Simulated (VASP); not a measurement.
# Rb3InCl6 in VASP: notebook

Rb3InCl6 is run at these levels: PBEsol, r2SCAN+rVV10; tasks: single point.

Everything below comes from runs of VASP 6.6.1. Logs are shortened: lines on timing, memory, paths and dates and some standing lists are left out, and cuts for length are marked.

### 1 The cell of the first run

The typed cell holds 10 atoms: a = 7.811 Å, b = 7.811 Å, c = 7.811 Å, α = 120.00°, β = 120.00°, γ = 90.00°.

### 2 Single point, PBEsol

INCAR

```
SYSTEM = Rb3InCl6
ALGO = Normal
EDIFF = 1E-6
ENCUT = 500
GGA = PS
GGA_COMPAT = .False.
ISIF = 2
ISMEAR = -1
LASPH = .True.
LCHARG = .False.
LREAL = .False.
LWAVE = .False.
NBANDS = 52
NELM = 120
PREC = Accurate
SIGMA = 0.03
```

KPOINTS

```
k-points
0
Gamma
  4 4 4
  0 0 0
```

POSCAR

```
Rb3InCl6
1.0
   -3.9055657605      3.9055657605      5.5234499472
    3.9055657605     -3.9055657605      5.5234499472
    3.9055657605      3.9055657605     -5.5234499472
Rb In Cl
3 1 6
Direct
    0.2500000000      0.7500000000      0.5000000000
    0.7500000000      0.2500000000      0.5000000000
    0.5000000000      0.5000000000      0.0000000000
    0.0000000000      0.0000000000      0.0000000000
    0.2268140537      0.2268140537      0.0000000000
    0.2267759454      0.7732240546      0.0000000000
    0.7731859463      0.7731859463      0.0000000000
    0.2267759454      0.2267759454      0.4535518908
    0.7732240546      0.7732240546      0.5464481092
    0.7732240546      0.2267759454      0.0000000000
```

Potentials or basis: VASP PAW PBE potentials, release 64 (Rb_sv, In_d, Cl).

Run with:

```sh
cat potpaw_PBE.64/Rb_sv/POTCAR potpaw_PBE.64/In_d/POTCAR potpaw_PBE.64/Cl/POTCAR > POTCAR
mpirun -np 1 vasp_std > vasp.out
```

OUTCAR:

```text
SYSTEM = Rb3InCl6
   EDIFF = 1E-6
   ENCUT = 500
   GGA = PS
   ISIF = 2
   ISMEAR = -1
   LASPH = .True.
   LREAL = .False.
   NELM = 120
   PREC = Accurate

 ion  position               nearest neighbor table
   1  0.250  0.750  0.500-   7 3.91   5 3.91   7 3.91   5 3.91   6 3.91   8 3.91   9 3.91   6 3.91
                            10 3.91   8 3.91   9 3.91  10 3.91   4 4.78   4 4.78   3 4.78   3 4.78
   2  0.750  0.250  0.500-   7 3.91   5 3.91   7 3.91   5 3.91   8 3.91   9 3.91  10 3.91   9 3.91
                            10 3.91   8 3.91   6 3.91   6 3.91   4 4.78   4 4.78   3 4.78   3 4.78
   3  0.500  0.500  0.000-   5 3.02   7 3.02   6 3.02   9 3.02  10 3.02   8 3.02   1 4.78   1 4.78
                             2 4.78   1 4.78   2 4.78   2 4.78   1 4.78   2 4.78
   4  0.000  0.000  0.000-   6 2.51   8 2.51   9 2.51  10 2.51   7 2.51   5 2.51   1 4.78   2 4.78
                             2 4.78   1 4.78   1 4.78   2 4.78   2 4.78   1 4.78
   5  0.227  0.227  0.000-   4 2.51   3 3.02   2 3.91   1 3.91   1 3.91   2 3.91
   6  0.227  0.773  0.000-   4 2.51   3 3.02   2 3.91   1 3.91   1 3.91   2 3.91
   7  0.773  0.773  0.000-   4 2.51   3 3.02   1 3.91   2 3.91   2 3.91   1 3.91
   8  0.227  0.227  0.454-   4 2.51   3 3.02   2 3.91   1 3.91   2 3.91   1 3.91
   9  0.773  0.773  0.546-   4 2.51   3 3.02   1 3.91   2 3.91   2 3.91   1 3.91
  10  0.773  0.227  0.000-   4 2.51   3 3.02   1 3.91   2 3.91   2 3.91   1 3.91

  LATTYP: Found a body centered tetragonal cell.
 ALAT       =     7.8111315210
 C/A-ratio  =     1.4142509142

  Lattice vectors:

 A1 = (  -3.9055657605,   3.9055657605,   5.5234499472)
 A2 = (   3.9055657605,  -3.9055657605,   5.5234499472)
 A3 = (   3.9055657605,   3.9055657605,  -5.5234499472)

Analysis of symmetry for initial positions (statically):
=====================================================================
 Subroutine PRICEL returns:
 Original cell was already a primitive cell.

 Routine SETGRP: Setting up the symmetry group for a
 body centered tetragonal supercell.

 Subroutine GETGRP returns: Found 16 space group operations
 (whereof 16 operations were pure point group operations)
 out of a pool of 16 trial point group operations.

The static configuration has the point symmetry D_4h.

Analysis of symmetry for dynamics (positions and initial velocities):
=====================================================================
 Subroutine PRICEL returns:
 Original cell was already a primitive cell.

 Routine SETGRP: Setting up the symmetry group for a
 body centered tetragonal supercell.

 Subroutine GETGRP returns: Found 16 space group operations
 (whereof 16 operations were pure point group operations)
 out of a pool of 16 trial point group operations.

The dynamic configuration has the point symmetry D_4h.

 Subroutine INISYM returns: Found 16 space group operations
 (whereof 16 operations are pure point group operations),
 and found     1 'primitive' translations

----------------------------------------------------------------------------------------

                                     Primitive cell

  volume of cell :     337.0065

  direct lattice vectors                    reciprocal lattice vectors
    -3.905565761  3.905565761  5.523449947     0.000000000  0.128022425  0.090523134
     3.905565761 -3.905565761  5.523449947     0.128022425  0.000000000  0.090523134
     3.905565761  3.905565761 -5.523449947     0.128022425  0.128022425  0.000000000

  length of vectors
     7.811234674  7.811234674  7.811234674     0.156793428  0.156793428  0.181051050

  position of ions in fractional coordinates (direct lattice)
     0.250000000  0.750000000  0.500000000
     0.750000000  0.250000000  0.500000000
     0.500000000  0.500000000  0.000000000
     0.000000000  0.000000000  0.000000000
     0.226814054  0.226814054  0.000000000
     0.226775945  0.773224055  0.000000000
     0.773185946  0.773185946  0.000000000
     0.226775945  0.226775945  0.453551891
     0.773224055  0.773224055  0.546448109
     0.773224055  0.226775945  0.000000000

  ion indices of the primitive-cell ions
   primitive index   ion index
                 1           1
                 2           2
                 3           3
                 4           4
                 5           5
                 6           6
                 7           7
                 8           8
                 9           9
                10          10

----------------------------------------------------------------------------------------

 KPOINTS: k-points

Automatic generation of k-mesh.
 Grid dimensions read from file:
 generate k-points for:    4    4    4

 Generating k-lattice:

  Cartesian coordinates                     Fractional coordinates (reciprocal lattice)
     0.000000000  0.032005606  0.022630784     0.250000000  0.000000000  0.000000000
     0.032005606  0.000000000  0.022630784     0.000000000  0.250000000  0.000000000
     0.032005606  0.032005606  0.000000000     0.000000000  0.000000000  0.250000000

  Length of vectors
     0.039198357  0.039198357  0.045262762

  Shift w.r.t. Gamma in fractional coordinates (k-lattice)
     0.000000000  0.000000000  0.000000000

 Subroutine IBZKPT returns following result:
 ===========================================

 Found     13 irreducible k-points:

 Following reciprocal coordinates:
            Coordinates               Weight
  0.000000  0.000000  0.000000      1.000000
  0.250000 -0.000000  0.000000      8.000000
  0.500000 -0.000000  0.000000      4.000000
  0.250000  0.250000  0.000000      8.000000
  0.500000  0.250000  0.000000     16.000000
 -0.250000  0.250000  0.000000      4.000000
  0.500000  0.500000  0.000000      2.000000
  0.250000  0.250000  0.250000      2.000000
 -0.250000  0.250000  0.250000      4.000000
  0.500000  0.500000  0.250000      4.000000
 -0.250000  0.500000  0.250000      8.000000
 -0.250000 -0.250000  0.250000      2.000000
  0.500000  0.500000  0.500000      1.000000
   k-points           NKPTS =     13   k-points in BZ     NKDIM =     13   number of bands    NBANDS=     52
   number of dos      NEDOS =    301   number of ions     NIONS =     10
   total plane-waves  NPLWV = 216000
   dimension x,y,z NGX =    60 NGY =   60 NGZ =   60
   dimension x,y,z NGXF=   120 NGYF=  120 NGZF=  120
   ions per type =               3   1   6
   NGX,Y,Z   is equivalent  to a cutoff of  12.77, 12.77, 12.77 a.u.
   NGXF,Y,Z  is equivalent  to a cutoff of  25.54, 25.54, 25.54 a.u.
 SYSTEM =  Rb3InCl6
   PREC   = accura    normal or accurate (medium, high low for compatibility)
   ISTART =      0    job   : 0-new  1-cont  2-samecut
   ICHARG =      2    charge: 1-file 2-atom 10-const
   ISPIN  =      1    spin polarized calculation?
   LNONCOLLINEAR =      F non collinear calculations
   LSORBIT =      F    spin-orbit coupling
   LASPH  =      T    aspherical Exc in radial PAW
   ENCUT  =  500.0 eV  36.75 Ry    6.06 a.u.  14.24 14.24 14.24*2*pi/ulx,y,z
   NELM   =    120;   NELMIN=  2; NELMDL= -5     # of ELM steps
   EDIFF  = 0.1E-05   stopping-criterion for ELM
   LREAL  =      F    real-space projection
   EDIFFG = 0.1E-04   stopping-criterion for IOM
   NSW    =      0    number of steps for IOM
   IBRION =     -1    ionic relax: 0-MD 1-quasi-New 2-CG
   NFREE  =      0    steps in history (QN), initial steepest desc. (CG)
   ISIF   =      2    stress and relaxation
   ISYM   =      2    0-nonsym 1-usesym 2-fastsym
   POTIM  = 0.5000    time-step for ionic-motion
   TEBEG  =    0.0;   TEEND  =   0.0 temperature during run
   PSTRESS=    0.0 pullay stress
   NELECT =      82.0000    total number of electrons
   NUPDOWN=      -1.0000    fix difference up-down
   EMIN   =  10.00;   EMAX   =-10.00  energy-range for DOS
   EFERMI =   0.00;   METHOD = LEGACY
   ISMEAR =    -1;   SIGMA  =   0.03  broadening in eV -4-tet -1-fermi 0-gaus
   EFERMI_NEDOS =   21; number of points for ismear=-14 and -15
   IALGO  =     38    algorithm
   IMIX   =      4    mixing-type and parameters
     AMIX     =   0.40;   BMIX     =  1.00
     AMIX_MAG =   1.60;   BMIX_MAG =  1.00
  volume/ion in A,a.u.               =      33.70       227.42
  Fermi-wavevector in a.u.,A,eV,Ry     =   1.022037  1.931370 14.212100  1.044560
  Thomas-Fermi vector in A             =   2.155695
   LORBIT       =      0    0 simple, 1 ext, 2 COOP (PROOUT), +10 PAW based schemes
   GGA     = PS    functional components
   LHFCALC =     F    Hartree Fock is set to
   AEXX    =    0.0000 exact exchange contribution
   IVDW    =     0    specifies the selected vdW correction
   LEPSILON=     F    determine dielectric tensor
   LRPA    =     F    only Hartree local field effects (RPA)
 non-spin polarized calculation
  energy-cutoff  :      500.00
  volume of cell :      337.01
 maximum number of plane-waves:      8609
 NGX is ok and might be reduce to    60
   NGX = 29   NGY = 29   NGZ = 29

 number of electron      82.0000010 magnetization

 Free energy of the ion-electron system (eV)
  ---------------------------------------------------
  ext. energy  EPLUGINS =         0.00000000
  ---------------------------------------------------
  free energy    TOTEN  =       -34.13814108 eV

  energy without entropy =      -34.13814108  energy(sigma->0) =      -34.13814108

 E-fermi :  -0.4256     XC(G=0):  -7.6478

 val. band max:       -1.0933174279   @ k =   0.0000   0.0000   0.0000
 cond. band min:       2.6501782497   @ k =   0.0000   0.0000   0.0000
 fundamental gap:      3.7434956776
 Fermi energy:        -0.4256101850

 k-point     1 :       0.0000    0.0000    0.0000
  band No.  band energies     occupation
      1     -25.8935      2.00000
      2     -25.8924      2.00000
      3     -24.9299      2.00000
      4     -14.5072      2.00000
      5     -14.5061      2.00000
      6     -14.2845      2.00000
[... 44 lines left out ...]
     51       6.1339      0.00000
     52       6.1339      0.00000
[... 658 lines left out ...]
     51       7.0444      0.00000
     52       7.2530      0.00000

------------------------ aborting loop because EDIFF is reached ----------------------------------------

  FORCE on cell =-STRESS in cart. coord.  units (eV):
  Direction    XX          YY          ZZ          XY          YZ          ZX
  --------------------------------------------------------------------------------------
  -------------------------------------------------------------------------------------
  Total        0.0069124      0.0069124      0.0007964      0.0000000     -0.0000000      0.0000000
  in kB        0.0328624      0.0328624      0.0037862      0.0000000     -0.0000000      0.0000000
  external PRESSURE =       0.0231704 kB  Pullay stress =       0.0000000 kB

 VOLUME and BASIS-vectors are now :
 -----------------------------------------------------------------------------
  energy-cutoff  :      500.00
  volume of cell :      337.01
      direct lattice vectors                 reciprocal lattice vectors
    -3.905565761  3.905565761  5.523449947     0.000000000  0.128022425  0.090523134
     3.905565761 -3.905565761  5.523449947     0.128022425  0.000000000  0.090523134
     3.905565761  3.905565761 -5.523449947     0.128022425  0.128022425  0.000000000

 POSITION                                       TOTAL-FORCE (eV/Angst)
 -----------------------------------------------------------------------------------
      3.90557      0.00000      2.76172         0.000000      0.000000      0.000000
      0.00000      3.90557      2.76172        -0.000000      0.000000      0.000000
      0.00000      0.00000      5.52345         0.000000     -0.000000      0.000000
      0.00000      0.00000      0.00000        -0.000000      0.000000      0.000000
      0.00000      0.00000      2.50559         0.000000      0.000000     -0.008886
      2.13419     -2.13419      5.52345         0.004316     -0.004316      0.000000
      0.00000      0.00000      8.54131         0.000000      0.000000      0.008886
      1.77138      1.77138      0.00000        -0.004316     -0.004316      0.000000
      2.13419      2.13419      5.52345         0.004316      0.004316     -0.000000
     -2.13419      2.13419      5.52345        -0.004316      0.004316      0.000000
 -----------------------------------------------------------------------------------
    total drift:                               -0.000000     -0.000000      0.000000

  FREE ENERGIE OF THE ION-ELECTRON SYSTEM (eV)
  ---------------------------------------------------
  free  energy   TOTEN  =       -34.1381410849 eV

  energy  without entropy=      -34.1381410849  energy(sigma->0) =      -34.13814108
```

Run time: 4.2 min. Hardware: 1 thread of Intel Xeon Platinum 8488C (Sapphire Rapids), shared host; peak memory 0.57 GiB.

Results:

```
Free energy            : -34.1381 eV
Pressure               : 0.0 GPa
Largest force          : 0.009 eV/Å
Band gap on the k mesh : 3.74 eV
```

Forces on the atoms (eV/Å):
```
Rb   0.000  0.000  0.000
Rb   0.000  0.000  0.000
Rb   0.000  0.000  0.000
In   0.000  0.000  0.000
Cl   0.000  0.000 -0.009
Cl   0.004 -0.004  0.000
Cl   0.000  0.000  0.009
Cl  -0.004 -0.004  0.000
Cl   0.004  0.004  0.000
Cl  -0.004  0.004  0.000
```

Caveat: the PAW data sets were made with another functional, which shifts forces and pressure a little; spin-orbit coupling is left out, which moves the levels of the heavy elements. A k mesh can miss the band edges.

### 3 Single point, r2SCAN+rVV10

This run uses another cell than the first one, of 33.46 Å³/atom.

POSCAR

```
Rb3InCl6
1.0
   -3.8963533231      3.8963533231      5.5103038088
    3.8963533231     -3.8963533231      5.5103038088
    3.8963533231      3.8963533231     -5.5103038088
Rb In Cl
3 1 6
Direct
    0.2500000000      0.7500000000      0.5000000000
    0.7500000000      0.2500000000      0.5000000000
    0.5000000000      0.5000000000      0.0000000000
    0.0000000000      0.0000000000      0.0000000000
    0.2271593227      0.2271593227      0.0000000000
    0.2271603849      0.7728396151      0.0000000000
    0.7728406773      0.7728406773      0.0000000000
    0.2271603849      0.2271603849      0.4543207698
    0.7728396151      0.7728396151      0.5456792302
    0.7728396151      0.2271603849      0.0000000000
```

INCAR.step1

```
SYSTEM = Rb3InCl6
ALGO = Normal
EDIFF = 1E-5
ENCUT = 550
GGA = PE
GGA_COMPAT = .FALSE.
ISMEAR = -1
LASPH = .TRUE.
LCHARG = .FALSE.
LREAL = .FALSE.
LWAVE = .TRUE.
NBANDS = 52
NELM = 120
PREC = Accurate
SIGMA = 0.03
```

INCAR.step2

```
SYSTEM = Rb3InCl6
ALGO = Normal
BPARAM = 11.95
CPARAM = 0.0093
EDIFF = 1E-6
ENCUT = 550
GGA_COMPAT = .FALSE.
ISIF = 2
ISMEAR = -1
ISTART = 1
IVDW_NL = 2
LASPH = .TRUE.
LCHARG = .FALSE.
LMIXTAU = .TRUE.
LREAL = .FALSE.
LUSE_VDW = .TRUE.
LWAVE = .FALSE.
METAGGA = R2SCAN
NBANDS = 52
NELM = 120
PREC = Accurate
SIGMA = 0.03
```

KPOINTS

```
k-points
0
G
  4 4 4
  0 0 0
```

Potentials or basis: VASP PAW PBE potentials, release 64 (Rb_sv, In_d, Cl).

Run with:

```sh
cat potpaw_PBE.64/Rb_sv/POTCAR potpaw_PBE.64/In_d/POTCAR potpaw_PBE.64/Cl/POTCAR > POTCAR
cp INCAR.step1 INCAR
mpirun -np 1 vasp_std > vasp.out
cp INCAR.step2 INCAR
mpirun -np 1 vasp_std > vasp.out
```

Run time: 13 min. Hardware: 1 thread of Intel Xeon Platinum 8488C (Sapphire Rapids), shared host; peak memory 1.4 GiB.

It converged, with:

- Free energy: -116.9512 eV
- Pressure: 0.1 GPa
- Largest force: 0.008 eV/Å
- Band gap on the k mesh: 4.51 eV

Forces on the atoms (eV/Å):
```
Rb   0.000  0.000  0.000
Rb   0.000  0.000  0.000
Rb   0.000  0.000  0.000
In   0.000  0.000  0.000
Cl   0.000  0.000  0.008
Cl  -0.006  0.006  0.000
Cl   0.000  0.000 -0.008
Cl   0.006  0.006  0.000
Cl  -0.006 -0.006  0.000
Cl   0.006 -0.006  0.000
```

Levels at points of the mesh, in eV from the valence-band top:
```
           k point  band 39  band 40  band 41  band 42  band 43  band 44
(0.00, 0.00, 0.00)     0.00     0.00     0.00     4.51     5.77     7.27
(0.50, 0.00, 0.00)    -0.14    -0.14    -0.14     5.36     6.84     6.87
(0.50, 0.50, 0.00)    -0.41    -0.41    -0.01     4.99     7.09     7.68
```

Caveat: the PAW data sets were made with another functional, which shifts forces and pressure a little; spin-orbit coupling is left out, which moves the levels of the heavy elements.
